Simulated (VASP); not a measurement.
# Si2Ni: structure and properties in VASP, part 2 of 9

Aim: relax Si2Ni with PBE + U, compute its properties on that cell and hold them against experiment. The start is a cell from a database of measured crystal structures.

VASP 6.6.1, plane waves and PAW; the level of theory is named at each step.

Still holding for the runs below: A U on the itinerant d states of such a compound is hard to justify; it moves the bands at the Fermi level.

So far. Step 2 (Magnetic order: ferromagnetic): The moments fall under 0.1 μB, and the mesh shows no gap.

## 3. Magnetic order: antiferromagnetic, q = (0, 0, 1/2)

This step: PBE, DFT+U (Ni d 3 eV), spin-polarised from an antiferromagnetic start; plane waves and PAW (Si, Ni) (VASP 6.6.1).

System of this step: Si2Ni. The structure is cubic, space group Fm-3m (No. 225). The conventional cell has a = 5.406 Å, b = 5.406 Å, c = 5.406 Å, α = 90.00°, β = 90.00°, γ = 90.00°. Si has 4 Ni at 2.34 Å nearest. Nearest to Ni lie 8 Si at 2.34 Å. Farther neighbours are not listed.

Next, a pattern with opposite moments, which needs a doubled cell; q is given in the reciprocal vectors of the primitive cell.

File INCAR:

```
SYSTEM = Si2Ni
PREC = Accurate
ENCUT = 400
EDIFF = 1E-06
NELM = 100
ISMEAR = 0
SIGMA = 0.05
LREAL = .FALSE.
ALGO = Normal
GGA = PE
NBANDS = 27
ISPIN = 2
MAGMOM = 0 0 0 0 1 -1
LDAU = .TRUE.
LDAUTYPE = 2
LDAUL = -1 2
LDAUU = 0 3
LDAUJ = 0 0
LDAUPRINT = 1
LASPH = .TRUE.
LMAXMIX = 4
LORBIT = 11
LWAVE = .FALSE.
LCHARG = .FALSE.
KPAR = 8
ISIF = 2
```

File POSCAR:

```
Si2Ni
1.0
    0.0000000000      2.7030000000      2.7030000000
    2.7030000000      0.0000000000      2.7030000000
    5.4060000000      5.4060000000      0.0000000000
Si Ni
4 2
Direct
    0.2500000000      0.2500000000      0.1250000000
    0.2500000000      0.2500000000      0.6250000000
    0.7500000000      0.7500000000      0.3750000000
    0.7500000000      0.7500000000      0.8750000000
    0.0000000000      0.0000000000      0.0000000000
    0.0000000000      0.0000000000      0.5000000000
```

File KPOINTS:

```
Automatic mesh
0
Gamma
7 7 7
0 0 0
```

The projector-augmented-wave data sets are Si and Ni (PBE family, release 64).

Started as:

```console
> mpirun -np 8 vasp_std
```

Output:

```text
[banner, memory and clock lines left out]
running    8 mpi-ranks, on    1 nodes
 distrk:  each k-point on    1 cores,    8 groups
 distr:  one band on    1 cores,    1 groups

 POSCAR found type information on POSCAR SiNi
 POSCAR found :  2 types and       6 ions
 [... a notice as in an earlier step ...]

 LDA part: xc-table for (Slater+PW92), standard interpolation
 POSCAR, INCAR and KPOINTS ok, starting setup
 FFT: planning ... GRIDC
 FFT: planning ... GRID_SOFT
 FFT: planning ... GRID
 WAVECAR not read
 entering main loop
       N       E                     dE             d eps       ncg     rms          rms(c)
DAV:   1     0.178972556067E+03    0.17897E+03   -0.12990E+04  4784   0.114E+03
DAV:   2    -0.200917204740E+02   -0.19906E+03   -0.18868E+03  4805   0.263E+02
DAV:   3    -0.328604476891E+02   -0.12769E+02   -0.12430E+02  5830   0.799E+01
DAV:   4    -0.331771323275E+02   -0.31668E+00   -0.31462E+00  5937   0.117E+01
DAV:   5    -0.331855423327E+02   -0.84100E-02   -0.84062E-02  6040   0.199E+00    0.202E+01
DAV:   6    -0.376967402876E+02   -0.45112E+01   -0.54995E+01  5395   0.134E+02    0.240E+01
DAV:   7    -0.310727510424E+02    0.66240E+01   -0.17032E+01  5749   0.887E+01    0.478E+00
DAV:   8    -0.311898804339E+02   -0.11713E+00   -0.29472E+00  7330   0.196E+01    0.426E+00
DAV:   9    -0.310483130237E+02    0.14157E+00   -0.56921E-01  5681   0.127E+01    0.790E-01
DAV:  10    -0.310528220415E+02   -0.45090E-02   -0.28946E-02  7259   0.247E+00    0.376E-01
DAV:  11    -0.310529104708E+02   -0.88429E-04   -0.17359E-03  5765   0.392E-01    0.207E-01
DAV:  12    -0.310530382280E+02   -0.12776E-03   -0.46968E-04  5435   0.215E-01    0.674E-02
DAV:  13    -0.310531195549E+02   -0.81327E-04   -0.10936E-04  5759   0.102E-01    0.268E-02
DAV:  14    -0.310531310884E+02   -0.11534E-04   -0.17405E-05  5591   0.555E-02    0.131E-02
DAV:  15    -0.310531334896E+02   -0.24012E-05   -0.55564E-06  5258   0.306E-02    0.530E-03
DAV:  16    -0.310531337609E+02   -0.27135E-06   -0.10802E-06  3959   0.911E-03
   1 F= -.31053134E+02 E0= -.31052639E+02  d E =-.989489E-03  mag=     0.0000
```

It took 18 s on 8 MPI ranks of Intel Xeon 6975P-C (Granite Rapids), shared host; peak memory 2.4 GiB; 2.3 min of CPU time.

OUTCAR, selected parts (step 3):

```text
  LATTYP: Found a trigonal (rhomboedric) cell.
 ALAT       =     6.6209707747
 COS(alpha) =     0.8333333333

 Subroutine GETGRP returns: Found 12 space group operations
 (whereof 12 operations were pure point group operations)

The static configuration has the point symmetry D_3d.

 Found     44 irreducible k-points:

   k-points           NKPTS =     44   k-points in BZ     NKDIM =     44   number of bands    NBANDS=     27

   dimension x,y,z NGX =    28 NGY =   28 NGZ =   50
   dimension x,y,z NGXF=    56 NGYF=   56 NGZF=  100

   ENCUT  =  400.0 eV  29.40 Ry    5.42 a.u.   6.23  6.23 12.47*2*pi/ulx,y,z

   NELECT =      36.0000    total number of electrons

atom =   5  type =  2  l = 2

 onsite density matrix

spin component  1

  0.8426 -0.0001  0.0001 -0.0001 -0.0000
 -0.0001  0.8426  0.0001  0.0001 -0.0001
  0.0001  0.0001  0.8956  0.0001  0.0000
 -0.0001  0.0001  0.0001  0.8426  0.0001
 -0.0000 -0.0001  0.0000  0.0001  0.8956

spin component  2

 occupancies and eigenvectors

  o =  0.8425  v =  0.0000  0.0000  0.0000  0.0000  0.0000  0.1151  0.7576 -0.0004 -0.6425  0.0027      0.0000  0.0000  0.0000  0.0000  0.0000  0.0000  0.0000  0.0000  0.0000  0.0000
  o =  0.8425  v =  0.0000  0.0000  0.0000  0.0000  0.0000 -0.8083 -0.3045  0.0027 -0.5039  0.0004      0.0000  0.0000  0.0000  0.0000  0.0000  0.0000  0.0000  0.0000  0.0000  0.0000
  o =  0.8425  v =  0.1701  0.7766 -0.0005 -0.6066  0.0025  0.0000  0.0000  0.0000  0.0000  0.0000      0.0000  0.0000  0.0000  0.0000  0.0000  0.0000  0.0000  0.0000  0.0000  0.0000
  o =  0.8425  v = -0.7986 -0.2520  0.0025 -0.5466  0.0005  0.0000  0.0000  0.0000  0.0000  0.0000      0.0000  0.0000  0.0000  0.0000  0.0000  0.0000  0.0000  0.0000  0.0000  0.0000
  o =  0.8429  v =  0.0000  0.0000  0.0000  0.0000  0.0000 -0.5774  0.5774 -0.0000  0.5774 -0.0000      0.0000  0.0000  0.0000  0.0000  0.0000  0.0000  0.0000  0.0000  0.0000  0.0000
  o =  0.8429  v = -0.5774  0.5774  0.0000  0.5774 -0.0000  0.0000  0.0000  0.0000  0.0000  0.0000      0.0000  0.0000  0.0000  0.0000  0.0000  0.0000  0.0000  0.0000  0.0000  0.0000
  o =  0.8956  v =  0.0000  0.0000  0.0000  0.0000  0.0000  0.0000 -0.0019  0.0000  0.0019  1.0000      0.0000  0.0000  0.0000  0.0000  0.0000  0.0000  0.0000  0.0000  0.0000  0.0000
  o =  0.8956  v =  0.0000  0.0000  0.0000  0.0000  0.0000  0.0022  0.0011  1.0000  0.0011 -0.0000      0.0000  0.0000  0.0000  0.0000  0.0000  0.0000  0.0000  0.0000  0.0000  0.0000
  o =  0.8956  v =  0.0000 -0.0018  0.0000  0.0018  1.0000  0.0000  0.0000  0.0000  0.0000  0.0000      0.0000  0.0000  0.0000  0.0000  0.0000  0.0000  0.0000  0.0000  0.0000  0.0000
  o =  0.8956  v =  0.0021  0.0011  1.0000  0.0011 -0.0000  0.0000  0.0000  0.0000  0.0000  0.0000      0.0000  0.0000  0.0000  0.0000  0.0000  0.0000  0.0000  0.0000  0.0000  0.0000

atom =   6  type =  2  l = 2

 onsite density matrix

spin component  1

  0.8426 -0.0001  0.0001 -0.0001  0.0000
 -0.0001  0.8426  0.0001  0.0001 -0.0001
  0.0001  0.0001  0.8956  0.0001  0.0000
 -0.0001  0.0001  0.0001  0.8426  0.0001
  0.0000 -0.0001  0.0000  0.0001  0.8956

spin component  2

 occupancies and eigenvectors

  o =  0.8425  v =  0.0000 -0.7071 -0.0000  0.7071 -0.0027  0.0000  0.0000  0.0000  0.0000  0.0000      0.0000  0.0000  0.0000  0.0000  0.0000  0.0000  0.0000  0.0000  0.0000  0.0000
  o =  0.8425  v = -0.8165 -0.4082  0.0027 -0.4082 -0.0000  0.0000  0.0000  0.0000  0.0000  0.0000      0.0000  0.0000  0.0000  0.0000  0.0000  0.0000  0.0000  0.0000  0.0000  0.0000
  o =  0.8425  v =  0.0000  0.0000  0.0000  0.0000  0.0000  0.0000 -0.7071 -0.0000  0.7071 -0.0026      0.0000  0.0000  0.0000  0.0000  0.0000  0.0000  0.0000  0.0000  0.0000  0.0000
  o =  0.8425  v =  0.0000  0.0000  0.0000  0.0000  0.0000 -0.8165 -0.4082  0.0026 -0.4082 -0.0000      0.0000  0.0000  0.0000  0.0000  0.0000  0.0000  0.0000  0.0000  0.0000  0.0000
  o =  0.8429  v =  0.5774 -0.5774 -0.0000 -0.5774 -0.0000  0.0000  0.0000  0.0000  0.0000  0.0000      0.0000  0.0000  0.0000  0.0000  0.0000  0.0000  0.0000  0.0000  0.0000  0.0000
  o =  0.8429  v =  0.0000  0.0000  0.0000  0.0000  0.0000  0.5774 -0.5774  0.0000 -0.5774 -0.0000      0.0000  0.0000  0.0000  0.0000  0.0000  0.0000  0.0000  0.0000  0.0000  0.0000
  o =  0.8956  v = -0.0022 -0.0011 -1.0000 -0.0011 -0.0000  0.0000  0.0000  0.0000  0.0000  0.0000      0.0000  0.0000  0.0000  0.0000  0.0000  0.0000  0.0000  0.0000  0.0000  0.0000
  o =  0.8956  v =  0.0000 -0.0019 -0.0000  0.0019  1.0000  0.0000  0.0000  0.0000  0.0000  0.0000      0.0000  0.0000  0.0000  0.0000  0.0000  0.0000  0.0000  0.0000  0.0000  0.0000
  o =  0.8956  v =  0.0000  0.0000  0.0000  0.0000  0.0000  0.0000 -0.0018 -0.0000  0.0018  1.0000      0.0000  0.0000  0.0000  0.0000  0.0000  0.0000  0.0000  0.0000  0.0000  0.0000
  o =  0.8956  v =  0.0000  0.0000  0.0000  0.0000  0.0000 -0.0021 -0.0011 -1.0000 -0.0011 -0.0000      0.0000  0.0000  0.0000  0.0000  0.0000  0.0000  0.0000  0.0000  0.0000  0.0000

 E-fermi :  10.2669

 spin component 1
 k-point     1 :       0.0000    0.0000    0.0000
  band No.  band energies     occupation
    ...
     12       6.6403      1.00000
     13       6.6403      1.00000
     14       9.0120      1.00000
     15       9.0120      1.00000
     16      10.0837      1.00000
     17      11.9635      0.00000
     18      11.9635      0.00000
     19      11.9638      0.00000
     20      12.0551      0.00000
     21      12.0551      0.00000
    ...

 k-point     2 :       0.1429    0.0000    0.0000
  band No.  band energies     occupation
    ...
     12       6.5580      1.00000
     13       6.6356      1.00000
     14       8.1617      1.00000
     15       8.4170      1.00000
     16       9.1914      1.00000
     17      10.9901      0.00000
     18      11.0512      0.00000
     19      11.0814      0.00000
     20      11.0826      0.00000
     21      13.0031      0.00000
    ...

 k-point     3 :       0.2857    0.0000    0.0000
  band No.  band energies     occupation
    ...
     14       7.4020      1.00000
     15       7.4925      1.00000
     16       7.4949      1.00000
     17       9.9969      1.00000
     18       9.9989      1.00000
     19      10.3920      0.00020
     20      11.6528      0.00000
     21      12.5697      0.00000
     22      12.5706      0.00000
     23      13.5870      0.00000
    ...

 k-point     4 :       0.4286    0.0000    0.0000
  band No.  band energies     occupation
    ...
     15       6.8711      1.00000
     16       6.8887      1.00000
     17       9.1495      1.00000
     18       9.1518      1.00000
     19       9.8764      1.00000
     20      11.9220      0.00000
     21      12.1087      0.00000
     22      12.1101      0.00000
     23      12.1110      0.00000
     24      13.0639      0.00000
    ...

  Total        0.1448786      0.1448786      0.1448786     -0.0087507      0.0087507      0.0087507
  in kB        2.9384386      2.9384386      2.9384386     -0.1774833      0.1774833      0.1774833
  external PRESSURE =       2.9384386 kB  Pullay stress =       0.0000000 kB

  energy-cutoff  :      400.00
  volume of cell :       78.99
      direct lattice vectors                 reciprocal lattice vectors
     0.000000000  2.703000000  2.703000000    -0.184979652  0.184979652  0.184979652
     2.703000000  0.000000000  2.703000000     0.184979652 -0.184979652  0.184979652
     5.406000000  5.406000000  0.000000000     0.092489826  0.092489826 -0.092489826

 POSITION                                       TOTAL-FORCE (eV/Angst)
 -----------------------------------------------------------------------------------
      1.35150      1.35150      1.35150        -0.001222     -0.001222      0.001222
      4.05450      4.05450      1.35150        -0.001222     -0.001222      0.001222
      4.05450      4.05450      4.05450         0.001222      0.001222     -0.001222
      6.75750      6.75750      4.05450         0.001222      0.001222     -0.001222
      0.00000      0.00000      0.00000         0.000000     -0.000000     -0.000000
      2.70300      2.70300      0.00000         0.000000     -0.000000     -0.000000
 -----------------------------------------------------------------------------------
    total drift:                               -0.000000      0.000000      0.000000

  FREE ENERGIE OF THE ION-ELECTRON SYSTEM (eV)
  ---------------------------------------------------
  free  energy   TOTEN  =       -31.0531337609 eV

  energy  without entropy=      -31.0521442722  energy(sigma->0) =      -31.05263902

 total charge
# of ion       s       p       d       tot
------------------------------------------
    1        0.744   0.837   0.000   1.581
    2        0.744   0.837   0.000   1.581
    3        0.744   0.837   0.000   1.581
    4        0.744   0.837   0.000   1.581
    5        0.545   0.772   8.602   9.919
    6        0.545   0.772   8.602   9.919
--------------------------------------------------
tot          4.064   4.893  17.205  26.162

 magnetization (x)
# of ion       s       p       d       tot
------------------------------------------
    1       -0.000  -0.000   0.000  -0.000
    2        0.000   0.000   0.000   0.000
    3        0.000   0.000   0.000   0.000
    4       -0.000  -0.000   0.000  -0.000
    5       -0.000  -0.000   0.000   0.000
    6        0.000   0.000  -0.000  -0.000
--------------------------------------------------
tot          0.000   0.000   0.000   0.000

[... 6 further parts left out ...]
```

This step gave:

| Property | Result |
| --- | --- |
| SCF cycles | 16 |
| electrons | 36 |
| bands | 27 |
| irreducible k-points | 44 |
| symmetry operations | 12 |
| free energy (TOTEN) | -31.05 eV |
| energy at zero smearing | -31.05 eV |
| Fermi energy | 10.27 eV |
| pressure | 0.2938 GPa |

The spin moment in the PAW sphere vanishes on all atoms.

The energy lies +0.5 meV an atom from the first pattern, a difference of sampling, since both runs hold the same state. The moments fall under 0.1 μB, and the mesh shows no gap.

(Part 2 of 9 ends here.)

[Lines on the potential files, build, host, timing and source positions are cut from VASP's logs without a mark.]

[Logs are printed without paths, hosts, clocks, repeated set-up lines and the standing remarks that a program may print on its own settings, such as how far it seeks lower states.]

[Hosts, paths, dates, database ids (printed as entryN), source tags and the programs' standing remarks are cut or masked in the printed files.]

[A measured line is paired with the nearest computed mode of its activity, which favours agreement.]

[In band tables of VASP the shares of atoms and orbitals are scaled to a sum of 1 inside the atoms' spheres.]
